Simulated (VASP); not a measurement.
Level of theory: r2SCAN meta-GGA, VASP's PBE PAW potentials (set 64) (plane waves; VASP 6.6.1).

VASP ran on this input.

### POSCAR
```
TePb2S
1.0
  4.4082460998   0.0000000000   0.0000000000
  0.0000000000   4.4082460998   0.0000000000
  0.0000000000   0.0000000000   6.1351130459
Te Pb S
1 2 1
Cart
  2.2041230499   2.2041230499   0.0000000000
  0.0000000000   0.0000000000   0.0000000000
  2.2041230499   2.2041230499   3.0675565229
  0.0000000000   0.0000000000   3.0675565229
```

**KPOINTS**
```
Automatic
0
G
 5 5 4
0 0 0
```

### INCAR
```
ALGO = Normal
EDIFF = 1E-6
EDIFFG = -0.02
ENCUT = 400
IBRION = 2
ISIF = 3
ISMEAR = 0
LASPH = T
LCHARG = F
LMAXMIX = 4
LMIXTAU = T
LREAL = F
LWAVE = F
METAGGA = R2SCAN
NELM = 100
NSW = 60
PREC = Accurate
SIGMA = 0.05
SYSTEM = TePb2S
```

POTCAR, in this order: Te Pb_d S (PBE.64 set). Program: vasp_std.

What VASP printed:

File OSZICAR:
```
       N       E                     dE             d eps       ncg     rms          rms(c)
DAV:   1     0.233651128842E+03    0.23365E+03   -0.16578E+04   864   0.144E+03
DAV:   2    -0.121473195291E+03   -0.35512E+03   -0.35117E+03   920   0.410E+02
DAV:   3    -0.156096690022E+03   -0.34623E+02   -0.34399E+02  1136   0.145E+02
DAV:   4    -0.157352071333E+03   -0.12554E+01   -0.12541E+01  1040   0.340E+01
DAV:   5    -0.157409607699E+03   -0.57536E-01   -0.57529E-01  1312   0.595E+00    0.591E+00
DAV:   6    -0.151251115823E+03    0.61585E+01   -0.50128E+00  1176   0.333E+01    0.482E+00
DAV:   7    -0.147442475078E+03    0.38086E+01   -0.13507E+00   864   0.899E+00    0.290E+00
DAV:   8    -0.147614142881E+03   -0.17167E+00   -0.23486E+00  1024   0.726E+00    0.120E+00
DAV:   9    -0.147584100998E+03    0.30042E-01   -0.20782E-01   888   0.340E+00    0.968E-01
DAV:  10    -0.147572784872E+03    0.11316E-01   -0.10557E-01  1064   0.162E+00    0.361E-01
DAV:  11    -0.147876152120E+03   -0.30337E+00   -0.49649E-01   864   0.459E+00    0.216E-01
DAV:  12    -0.147882358262E+03   -0.62061E-02   -0.22485E-02  1192   0.100E+00    0.339E-01
DAV:  13    -0.147885873157E+03   -0.35149E-02   -0.54450E-04   992   0.180E-01    0.264E-01
DAV:  14    -0.147870327240E+03    0.15546E-01   -0.56782E-03   928   0.591E-01    0.198E-01
DAV:  15    -0.147896068325E+03   -0.25741E-01   -0.41554E-02   928   0.135E+00    0.668E-01
DAV:  16    -0.147884834497E+03    0.11234E-01   -0.14600E-02   992   0.880E-01    0.617E-01
DAV:  17    -0.147893379898E+03   -0.85454E-02   -0.69862E-03   936   0.569E-01    0.356E-01
DAV:  18    -0.147893907434E+03   -0.52754E-03   -0.19589E-03  1152   0.330E-01    0.173E-01
DAV:  19    -0.147894445569E+03   -0.53814E-03   -0.48333E-04  1032   0.165E-01    0.572E-02
DAV:  20    -0.147894669151E+03   -0.22358E-03   -0.12736E-04  1064   0.825E-02    0.203E-02
DAV:  21    -0.147894744641E+03   -0.75490E-04   -0.11124E-05   888   0.308E-02    0.138E-02
DAV:  22    -0.147894821870E+03   -0.77228E-04   -0.72193E-05   896   0.656E-02    0.389E-03
DAV:  23    -0.147894822395E+03   -0.52554E-06   -0.39135E-06   944   0.175E-02
   1 F= -.14789482E+03 E0= -.14789482E+03  d E =-.147895E+03
       N       E                     dE             d eps       ncg     rms          rms(c)
DAV:   1    -0.149288715480E+03   -0.13939E+01   -0.52773E+01  1048   0.111E+02    0.623E+00
DAV:   2    -0.148141178139E+03    0.11475E+01   -0.26291E+00  1040   0.228E+01    0.263E+00
DAV:   3    -0.147832997823E+03    0.30818E+00   -0.10740E+00  1080   0.139E+01    0.541E-01
DAV:   4    -0.147918760349E+03   -0.85763E-01   -0.21749E-01   872   0.316E+00    0.363E-01
DAV:   5    -0.147931721028E+03   -0.12961E-01   -0.44855E-02   976   0.136E+00    0.215E-01
DAV:   6    -0.147934745353E+03   -0.30243E-02   -0.93304E-03  1008   0.686E-01    0.133E-01
DAV:   7    -0.147933683716E+03    0.10616E-02   -0.51220E-03  1088   0.472E-01    0.823E-02
DAV:   8    -0.147935273189E+03   -0.15895E-02   -0.27970E-03   864   0.341E-01    0.357E-02
DAV:   9    -0.147935479768E+03   -0.20658E-03   -0.26175E-04  1128   0.111E-01    0.290E-02
DAV:  10    -0.147935472274E+03    0.74947E-05   -0.68954E-06   856   0.205E-02    0.246E-02
DAV:  11    -0.147935442669E+03    0.29604E-04   -0.13908E-04   976   0.785E-02    0.177E-02
DAV:  12    -0.147935489079E+03   -0.46409E-04   -0.31215E-05   864   0.481E-02    0.995E-03
DAV:  13    -0.147935490696E+03   -0.16172E-05   -0.19301E-06   688   0.140E-02    0.830E-03
DAV:  14    -0.147935489537E+03    0.11592E-05   -0.17576E-06   632   0.965E-03    0.358E-03
DAV:  15    -0.147935490920E+03   -0.13831E-05   -0.32401E-06   688   0.143E-02    0.265E-03
DAV:  16    -0.147935491104E+03   -0.18469E-06   -0.29691E-07   432   0.566E-03
   2 F= -.14793549E+03 E0= -.14793549E+03  d E =-.406687E-01
       N       E                     dE             d eps       ncg     rms          rms(c)
DAV:   1    -0.148059146468E+03   -0.12366E+00   -0.41943E+00  1040   0.286E+01    0.188E+00
DAV:   2    -0.147957579012E+03    0.10157E+00   -0.25213E-01  1032   0.701E+00    0.748E-01
DAV:   3    -0.147939862400E+03    0.17717E-01   -0.77293E-02  1120   0.382E+00    0.167E-01
DAV:   4    -0.147941610050E+03   -0.17476E-02   -0.10276E-02   960   0.763E-01    0.115E-01
DAV:   5    -0.147942070029E+03   -0.45998E-03   -0.38566E-03   904   0.404E-01    0.683E-02
DAV:   6    -0.147942659557E+03   -0.58953E-03   -0.10326E-03   920   0.216E-01    0.378E-02
DAV:   7    -0.147942645703E+03    0.13854E-04   -0.19827E-04  1096   0.101E-01    0.235E-02
DAV:   8    -0.147942689146E+03   -0.43443E-04   -0.11118E-04   880   0.727E-02    0.857E-03
DAV:   9    -0.147942701035E+03   -0.11889E-04   -0.14276E-05   768   0.295E-02    0.336E-03
DAV:  10    -0.147942699302E+03    0.17329E-05   -0.21176E-06   736   0.140E-02    0.173E-03
DAV:  11    -0.147942701729E+03   -0.24270E-05   -0.45076E-06   736   0.158E-02    0.113E-03
DAV:  12    -0.147942702096E+03   -0.36645E-06   -0.68561E-07   448   0.892E-03
   3 F= -.14794270E+03 E0= -.14794270E+03  d E =-.478797E-01
       N       E                     dE             d eps       ncg     rms          rms(c)
DAV:   1    -0.147942963239E+03   -0.26151E-03   -0.99655E-03  1040   0.143E+00    0.902E-02
DAV:   2    -0.147942730292E+03    0.23295E-03   -0.57023E-04  1032   0.335E-01    0.365E-02
DAV:   3    -0.147942685003E+03    0.45289E-04   -0.18831E-04  1112   0.189E-01    0.796E-03
DAV:   4    -0.147942688459E+03   -0.34559E-05   -0.26825E-05   888   0.385E-02    0.547E-03
DAV:   5    -0.147942688945E+03   -0.48573E-06   -0.94912E-06   760   0.200E-02
   4 F= -.14794269E+03 E0= -.14794269E+03  d E =-.478665E-01
       N       E                     dE             d eps       ncg     rms          rms(c)
DAV:   1    -0.147944701106E+03   -0.20126E-02   -0.76964E-02  1056   0.303E+00    0.212E-01
DAV:   2    -0.147943204855E+03    0.14963E-02   -0.34385E-03  1072   0.704E-01    0.109E-01
DAV:   3    -0.147942792827E+03    0.41203E-03   -0.15253E-03  1280   0.513E-01    0.310E-02
DAV:   4    -0.147942818038E+03   -0.25211E-04   -0.29161E-04   912   0.136E-01    0.168E-02
DAV:   5    -0.147942835649E+03   -0.17611E-04   -0.10400E-04   920   0.764E-02    0.687E-03
DAV:   6    -0.147942850634E+03   -0.14985E-04   -0.25758E-05   968   0.376E-02    0.299E-03
DAV:   7    -0.147942851473E+03   -0.83974E-06   -0.25357E-06   792   0.130E-02
   5 F= -.14794285E+03 E0= -.14794285E+03  d E =-.162529E-03
```

### OUTCAR
```
------------------------ aborting loop because EDIFF is reached ----------------------------------------
  FORCE on cell =-STRESS in cart. coord.  units (eV):
  Direction    XX          YY          ZZ          XY          YZ          ZX
  --------------------------------------------------------------------------------------
  Total       -0.0018897     -0.0018897     -0.0512667      0.0000000     -0.0000000      0.0000000
  in kB       -0.0243302     -0.0243302     -0.6600788      0.0000000     -0.0000000      0.0000000
  external PRESSURE =      -0.2362464 kB  Pullay stress =       0.0000000 kB
  volume of cell :      124.44
      direct lattice vectors                 reciprocal lattice vectors
     4.442132545  0.000000000  0.000000000     0.225117101 -0.000000000  0.000000000
    -0.000000000  4.442132545  0.000000000     0.000000000  0.225117101  0.000000000
    -0.000000000 -0.000000000  6.306196349     0.000000000 -0.000000000  0.158574193
 POSITION                                       TOTAL-FORCE (eV/Angst)
 -----------------------------------------------------------------------------------
      2.22107      2.22107      0.00000        -0.000000     -0.000000      0.000000
     -0.00000     -0.00000      6.30620         0.000000      0.000000      0.000000
      2.22107      2.22107      3.15310        -0.000000     -0.000000      0.000000
     -0.00000     -0.00000      3.15310         0.000000      0.000000      0.000000
 -----------------------------------------------------------------------------------
    total drift:                                0.000000      0.000000      0.000000
  FREE ENERGIE OF THE ION-ELECTRON SYSTEM (eV)
  ---------------------------------------------------
  free  energy   TOTEN  =      -147.9428514733 eV

  energy  without entropy=     -147.9428514733  energy(sigma->0) =     -147.94285147

 reached required accuracy - stopping structural energy minimisation
```
(Selected blocks of OUTCAR.)

File CONTCAR:
```
TePb2S
   1.00000000000000
     4.4421325450806801    0.0000000000000000    0.0000000000000000
    -0.0000000000000000    4.4421325450806801    0.0000000000000000
    -0.0000000000000000   -0.0000000000000000    6.3061963488017847
  Te              Pb              S
     1     2     1
Direct
     0.5000000000000000    0.5000000000000000    0.0000000000000000
     0.0000000000000000    0.0000000000000000    1.0000000000000000
     0.5000000000000000    0.5000000000000000    0.5000000000000000
     0.0000000000000000    0.0000000000000000    0.5000000000000000
```

**OUTCAR**
```
 val. band max:        4.8647559433   @ k =   0.4000   0.0000   0.5000

 cond. band min:       5.8491557029   @ k =   0.4000   0.0000   0.5000


 Fermi energy:         5.1314393047

 k-point     1 :       0.0000    0.0000    0.0000
  band No.  band energies     occupation
      1     -12.4030      2.00000
      2     -12.3301      2.00000
      3     -12.3212      2.00000
      4     -12.3212      2.00000
      5     -12.2989      2.00000
      6     -12.2781      2.00000
      7     -12.2723      2.00000
      8     -12.2677      2.00000
      9     -12.2365      2.00000
     10     -12.2365      2.00000
     11      -7.9089      2.00000
     12      -6.3774      2.00000
     13      -2.4028      2.00000
     14      -0.6877      2.00000
     15       0.4043      2.00000
     16       2.0948      2.00000
     17       2.0948      2.00000
     18       3.4031      2.00000
     19       3.4031      2.00000
     20       3.4349      2.00000
     21       9.0192      0.00000
     22       9.5248      0.00000
     23       9.7324      0.00000
     24       9.7324      0.00000

 k-point     2 :       0.2000    0.0000    0.0000
  band No.  band energies     occupation
      1     -12.3920      2.00000
      2     -12.3236      2.00000
      3     -12.3226      2.00000
      4     -12.3198      2.00000
      5     -12.3034      2.00000
      6     -12.2822      2.00000
      7     -12.2765      2.00000
      8     -12.2591      2.00000
      9     -12.2408      2.00000
     10     -12.2374      2.00000
     11      -7.7040      2.00000
     12      -6.3128      2.00000
     13      -2.8445      2.00000
     14      -1.4794      2.00000
     15       0.6550      2.00000
     16       2.4277      2.00000
     17       2.6837      2.00000
     18       3.1458      2.00000
     19       3.6289      2.00000
     20       4.0215      2.00000
     21       8.1941      0.00000
     22       8.5491      0.00000
     23       9.1992      0.00000
     24       9.2365      0.00000
...
```

Energy and stress use the plane-wave basis of the starting cell. Unless said otherwise, spin-orbit coupling is left out, though it shifts the bands of the heavy elements here. The band edges printed are only the extremes on the 5×5×4 mesh. It skips (0.5, 0, 0.5), which corresponds to the L point where PbS and PbTe have their gap, so the gap read from these edges is likely too wide.

The structure comes from a computed database's TePb2S entry (P4/mmm); how it stands against other phases isn't given here. This run relaxes it. Symmetry was kept, so distortions that lower it aren't found. The start is the result of an earlier pass.
